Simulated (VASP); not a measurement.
# Si (a cell with a defect) in VASP: notebook, part 2 of 2

VASP 6.6.1. Earlier steps stand in the parts before.

### 4 Single point, PBEsol, collinear spin

Input file INCAR:

```
ALGO = Normal
EDIFF = 1E-6
ENCUT = 400
GGA = PS
GGA_COMPAT = False
ISIF = 2
ISMEAR = -1
ISPIN = 2
ISYM = -1
LASPH = True
LCHARG = False
LORBIT = 11
LREAL = Auto
LWAVE = False
MAGMOM = 0 0 0 0 0 0 0 0 0 0 0 0 0 0 0 0 0 0 0 0 0 0.167 0 0.167 0 0 0 0 0 0 0 0 0 0 0 0 0 0.167 0 0 0.167 0 0 0 0 0 0 0 0 0 0 0 0 0.167 0 0 0 0 0.167 0 0 0
NBANDS = 165
NELECT = 249.0
NELM = 200
PREC = Accurate
SIGMA = 0.05
```

Input file KPOINTS:

```
explicit points
1
Reciprocal
  0.25000000   0.25000000   0.25000000 1
```

Input file POSCAR:

```
Si
1.0
   10.8655790000      0.0000000000      0.0000000000
    0.0000000000     10.8655790000      0.0000000000
    0.0000000000      0.0000000000     10.8655790000
Si
62
Direct
    0.0004050000      0.0004630000      0.9991480000
    0.9995150000      0.9996480000      0.5004610000
    0.9981750000      0.5010520000      0.9994880000
    0.9985610000      0.5006450000      0.5000900000
    0.5008490000      0.9984440000      0.9995320000
    0.5007440000      0.9985340000      0.5001080000
    0.4990150000      0.4990820000      0.0011550000
    0.1246940000      0.1247280000      0.1256300000
    0.1255660000      0.1254630000      0.6242990000
    0.1268600000      0.6241330000      0.1253320000
    0.1264250000      0.6245000000      0.6247940000
    0.6242110000      0.1267770000      0.1252800000
    0.6243200000      0.1267080000      0.6247320000
    0.6259970000      0.6261710000      0.1236980000
    0.2490030000      0.2491120000      0.9989130000
    0.2520270000      0.2519660000      0.5018820000
    0.2521930000      0.7492900000      0.9984130000
    0.2588640000      0.7415300000      0.4989810000
    0.7492140000      0.2522140000      0.9983050000
    0.7418180000      0.2589020000      0.4991490000
    0.7516330000      0.7518120000      0.9993690000
    0.7432400000      0.7432090000      0.5087200000
    0.3734310000      0.3733850000      0.1254500000
    0.3816350000      0.3821910000      0.6158850000
    0.3758280000      0.8729230000      0.1264980000
    0.3833850000      0.8662590000      0.6257900000
    0.8728440000      0.3758360000      0.1263890000
    0.8663140000      0.3835720000      0.6260230000
    0.8761090000      0.8760470000      0.1258860000
    0.8729500000      0.8732200000      0.6228720000
    0.2505560000      0.9991120000      0.2508430000
    0.2531950000      0.9967570000      0.7482510000
    0.2524990000      0.5002530000      0.2528800000
    0.2529450000      0.4983910000      0.7474530000
    0.7497040000      0.0006350000      0.2509820000
    0.7499670000      0.0002640000      0.7487260000
    0.7453120000      0.5005240000      0.2537280000
    0.7351870000      0.5173530000      0.7422430000
    0.3750570000      0.1249100000      0.3761080000
    0.3753970000      0.1246360000      0.8737320000
    0.3898430000      0.6077650000      0.3826790000
    0.3797660000      0.6247570000      0.8710820000
    0.8719300000      0.1284220000      0.3765140000
    0.8745120000      0.1260260000      0.8739720000
    0.8720670000      0.6268270000      0.3774350000
    0.8725450000      0.6249030000      0.8719660000
    0.9991120000      0.2506570000      0.2507220000
    0.9966850000      0.2533030000      0.7480910000
    0.0006830000      0.7496210000      0.2510170000
    0.0000140000      0.7502650000      0.7487320000
    0.5003000000      0.2524240000      0.2528220000
    0.4982960000      0.2534250000      0.7473260000
    0.5002820000      0.7452490000      0.2539040000
    0.5169210000      0.7355280000      0.7426820000
    0.1249660000      0.3749280000      0.3760660000
    0.1243090000      0.3754510000      0.8738710000
    0.1282830000      0.8719050000      0.3766260000
    0.1259540000      0.8745290000      0.8740470000
    0.6082100000      0.3896650000      0.3821450000
    0.6247130000      0.3800640000      0.8709030000
    0.6267430000      0.8718850000      0.3774540000
    0.6247220000      0.8727460000      0.8720160000
```

Launch:

```sh
$ cat potpaw_PBE.64/Si/POTCAR > POTCAR
$ mpirun -np 1 vasp_std > vasp.out
```

Wall time 5.3 min (1 thread of Intel Xeon 6975P-C (Granite Rapids), shared host); peak memory 1.1 GiB.

Results (log left out):

```
Free energy                                           : -345.0783 eV
Largest force                                         : 0.049 eV/Å
Net moment                                            : 2.83 μB per cell
Site moments                                          : Si +0.00, +0.02, -0.00, +0.01, +0.15, +0.10 (each value once) μB
Valence electrons inside the program's atomic spheres : Si 1.69, 1.68, 1.67, 1.64, 1.62 (each value once)
```

Forces on the atoms (eV/Å):
```
Si   0.007  0.007 -0.009
Si   0.001 -0.004 -0.028
Si   0.022  0.012  0.005
Si   0.009 -0.001  0.005
Si   0.018  0.013 -0.001
Si  -0.006  0.006  0.006
Si   0.004  0.004 -0.010
Si  -0.007 -0.011  0.014
Si  -0.007  0.008  0.032
Si  -0.021 -0.017 -0.002
Si  -0.006  0.004 -0.007
Si  -0.020 -0.013  0.001
Si   0.004 -0.007 -0.003
Si  -0.002 -0.002  0.009
Si   0.009  0.009 -0.006
Si   0.005  0.007 -0.006
Si   0.006  0.000 -0.008
Si  -0.022  0.011 -0.033
Si  -0.003  0.016 -0.015
Si  -0.003 -0.010 -0.048
Si  -0.003 -0.005  0.004
Si  -0.010 -0.017  0.024
Si   0.001  0.005 -0.003
Si   0.022  0.007 -0.012
Si  -0.002 -0.006  0.008
Si  -0.002  0.015  0.039
Si  -0.010  0.009  0.008
Si   0.004  0.004  0.021
Si  -0.010 -0.008  0.007
Si  -0.005 -0.006  0.008
Si   0.002  0.012 -0.015
Si   0.011  0.003 -0.030
Si   0.023  0.015  0.013
Si   0.029  0.021 -0.016
Si   0.017 -0.003  0.002
Si  -0.001  0.001  0.006
Si   0.010 -0.001 -0.016
Si   0.038  0.021 -0.021
Si   0.001 -0.001 -0.007
Si  -0.019 -0.004  0.003
Si  -0.030 -0.017  0.012
Si  -0.011 -0.008  0.014
Si  -0.015 -0.002  0.034
Si  -0.005 -0.007  0.010
Si  -0.034 -0.025  0.021
Si  -0.025 -0.013 -0.014
Si   0.009  0.001 -0.013
Si   0.015 -0.006 -0.016
Si   0.005  0.026 -0.010
Si   0.003 -0.006  0.004
Si   0.016  0.015  0.005
Si   0.010  0.029 -0.029
Si   0.002 -0.003 -0.011
Si   0.016  0.027 -0.035
Si  -0.003  0.007 -0.004
Si   0.000 -0.018  0.001
Si   0.005 -0.014  0.031
Si  -0.007 -0.002  0.013
Si  -0.012 -0.032  0.034
Si   0.001 -0.013  0.024
Si  -0.014 -0.018  0.014
Si  -0.012 -0.012 -0.003
```

Levels at points of the mesh, in eV from the Fermi level:
Spin up:
```csv
k point,band 124,band 125,band 126,band 127,band 128,band 129
"(0.25, 0.25, 0.25)",-0.23,-0.10,-0.07,0.05,0.36,0.39
```
Spin down:
| k point | band 121 | band 122 | band 123 | band 124 | band 125 | band 126 |
| --- | --- | --- | --- | --- | --- | --- |
| (0.25, 0.25, 0.25) | -1.14 | -1.00 | -1.00 | 0.16 | 0.17 | 0.25 |

Caveat: the cell carries a net charge on a neutralising background, which shifts energy and pressure; the cell is charged against a uniform background, so pressure and absolute levels hang on convention; the PAW data sets were made with another functional, which shifts forces and pressure a little.
